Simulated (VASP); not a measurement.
All values below come from PBEsol GGA, VASP's PBE PAW potentials (set 64) (plane waves; VASP).

VASP ran on this input.

### POSCAR
```
YN
3.4333660
  0.0000000000   0.7071067476   0.7071067476
  0.7071067476   0.0000000000   0.7071067476
  0.7071067476   0.7071067476   0.0000000000
Y N
1 1
Cart
  0.0000000000   0.0000000000   0.0000000000
  0.7071067476   0.6634178430   0.7071067476
```

### KPOINTS
```
Automatic
0
gamma
 10 10 10
```

INCAR:
```
SYSTEM = YN
PREC = Accurate; ENCUT = 600; LREAL = .FALSE.
LASPH = .TRUE.
EDIFF = 1E-7; NELM = 100; ALGO = Normal
LMAXMIX = 4
ISMEAR = 0; SIGMA = 0.05
GGA = PS
ISIF = 2
LWAVE = .FALSE.; LCHARG = .FALSE.
```

POTCAR, in this order: Y_sv N (PBE.64 set). Program: vasp_std.

What VASP printed:

**OUTCAR**
```
 ion  position               nearest neighbor table
   1  0.000  0.000  0.000-   2 2.28   2 2.43   2 2.43   2 2.43   2 2.43   2 2.58
   2  0.469  0.531  0.469-   1 2.28   1 2.43   1 2.43   1 2.43   1 2.43   1 2.58
  LATTYP: Found a face centered cubic cell.
 ALAT       =     4.8555125312
 Subroutine PRICEL returns:
 Original cell was already a primitive cell.
 Subroutine GETGRP returns: Found  8 space group operations
The static configuration has the point symmetry C_4v.
The dynamic configuration has the point symmetry C_4v.
 Subroutine INISYM returns: Found  8 space group operations
 Subroutine IBZKPT returns following result:
 Found    102 irreducible k-points:

 Following reciprocal coordinates:
            Coordinates               Weight
  0.000000  0.000000  0.000000      1.000000
  0.100000  0.000000  0.000000      8.000000
  0.200000  0.000000  0.000000      8.000000
  0.300000  0.000000  0.000000      8.000000
  0.400000  0.000000  0.000000      8.000000
  0.500000  0.000000  0.000000      4.000000
  0.100000  0.100000  0.000000      4.000000
  0.100000  0.000000  0.100000      2.000000
  0.200000  0.100000  0.000000     16.000000
...
```

File OSZICAR:
```
       N       E                     dE             d eps       ncg     rms          rms(c)
DAV:   1     0.605972922724E+02    0.60597E+02   -0.95436E+03  2448   0.150E+03
DAV:   2    -0.186805757526E+02   -0.79278E+02   -0.72946E+02  3204   0.276E+02
DAV:   3    -0.223644881495E+02   -0.36839E+01   -0.36551E+01  3252   0.537E+01
DAV:   4    -0.224873628837E+02   -0.12287E+00   -0.12281E+00  3160   0.887E+00
DAV:   5    -0.224899342439E+02   -0.25714E-02   -0.25712E-02  3264   0.108E+00    0.346E+01
DAV:   6    -0.192931173077E+02    0.31968E+01   -0.16074E+01  3004   0.307E+01    0.336E+01
DAV:   7    -0.191346863794E+02    0.15843E+00   -0.12702E+00  3124   0.872E+00    0.242E+01
DAV:   8    -0.191167775830E+02    0.17909E-01   -0.26862E-01  2888   0.491E+00    0.729E+00
DAV:   9    -0.191050379342E+02    0.11740E-01   -0.51998E-02  3380   0.180E+00    0.789E-01
DAV:  10    -0.191050316339E+02    0.63002E-05   -0.70390E-04  2888   0.288E-01    0.627E-01
DAV:  11    -0.191050776215E+02   -0.45988E-04   -0.91980E-04  2856   0.323E-01    0.791E-02
DAV:  12    -0.191050764886E+02    0.11329E-05   -0.59228E-05  2940   0.820E-02    0.953E-02
DAV:  13    -0.191050765625E+02   -0.73977E-07   -0.35360E-06  3780   0.182E-02    0.267E-02
DAV:  14    -0.191050758507E+02    0.71187E-06   -0.12968E-06  2948   0.111E-02    0.824E-03
DAV:  15    -0.191050756300E+02    0.22072E-06   -0.32016E-07  2840   0.579E-03    0.440E-04
DAV:  16    -0.191050756299E+02    0.75261E-10   -0.11165E-08  1456   0.120E-03
   1 F= -.19105076E+02 E0= -.19105075E+02  d E =-.316778E-06
```

**OUTCAR**
```
------------------------ aborting loop because EDIFF is reached ----------------------------------------
  FORCE on cell =-STRESS in cart. coord.  units (eV):
  Direction    XX          YY          ZZ          XY          YZ          ZX
  --------------------------------------------------------------------------------------
  Total       -0.1616220      0.7389374     -0.1616220      0.0000000      0.0000000      0.0000000
  in kB       -9.0482729     41.3688077     -9.0482729      0.0000000      0.0000000      0.0000000
  external PRESSURE =       7.7574206 kB  Pullay stress =       0.0000000 kB
  volume of cell :       28.62
      direct lattice vectors                 reciprocal lattice vectors
     0.000000000  2.427756266  2.427756266    -0.205951482  0.205951482  0.205951482
     2.427756266  0.000000000  2.427756266     0.205951482 -0.205951482  0.205951482
     2.427756266  2.427756266  0.000000000     0.205951482  0.205951482 -0.205951482
 POSITION                                       TOTAL-FORCE (eV/Angst)
 -----------------------------------------------------------------------------------
      0.00000      0.00000      0.00000         0.000000     -0.483361      0.000000
      2.42776      2.27776      2.42776         0.000000      0.483361      0.000000
 -----------------------------------------------------------------------------------
    total drift:                                0.000000     -0.000065      0.000000
  FREE ENERGIE OF THE ION-ELECTRON SYSTEM (eV)
  ---------------------------------------------------
  free  energy   TOTEN  =       -19.1050756299 eV

  energy  without entropy=      -19.1050753131  energy(sigma->0) =      -19.10507547
```
(Selected blocks of OUTCAR.)

The compound is YN in the rock salt structure. This cell was strained or had an atom moved on purpose.
